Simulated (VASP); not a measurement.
Input of a VASP 6.6.1 run:

INCAR

```
  PREC = Accurate
  ENCUT = 600
  EDIFF = 1E-7
  ISMEAR = 0
  SIGMA = 0.1
  LREAL = False
  LASPH = True
  NELM = 60
  ALGO = Fast
  ISIF = 3
  LWAVE = False
  LCHARG = False
  GGA = PE
  IBRION = 2
  NSW = 90
  EDIFFG = -0.04
```

Contents of KPOINTS:

```
Automatic mesh
0
Gamma
  6 6 2
```

File POSCAR:

```
CsNbCl2
1.0
    3.3737652039      0.0000000000      0.0000000000
    0.0000000000      3.3737652039      0.0000000000
    0.0000000000      0.0000000000      8.2391268134
Cs Nb Cl
1 1 2
Direct
    0.5000000000      0.5000000000      0.5000000000
    0.5000000000      0.5000000000      0.0000000000
    0.0000000000      0.0000000000      0.8208897302
    0.0000000000      0.0000000000      0.1791102698
```

Potentials or basis: VASP PAW PBE potentials, release 64 (Cs_sv, Nb_sv, Cl).

Run with:

```bash
$ cat potpaw_PBE.64/Cs_sv/POTCAR potpaw_PBE.64/Nb_sv/POTCAR potpaw_PBE.64/Cl/POTCAR > POTCAR
$ mpirun -np 1 vasp_std > vasp.out
```

(1) What does it give for the relaxed cell?

(2) Predict the relaxed volume.

## Answers

(1) a = 3.337 Å, b = 3.337 Å, c = 8.496 Å, α = 90.00°, β = 90.00°, γ = 90.00°.

(2) 23.65 Å³/atom.

Caveat: the k mesh is coarse (spacing up to 0.38 Å⁻¹), so the values aren't converged.

Timing: the PBE cell relaxation behind this (4 atoms in its input) needed 7.7 min (wall time) on one MPI rank of AMD EPYC 9R45 (Zen 5). The host was shared with other jobs.
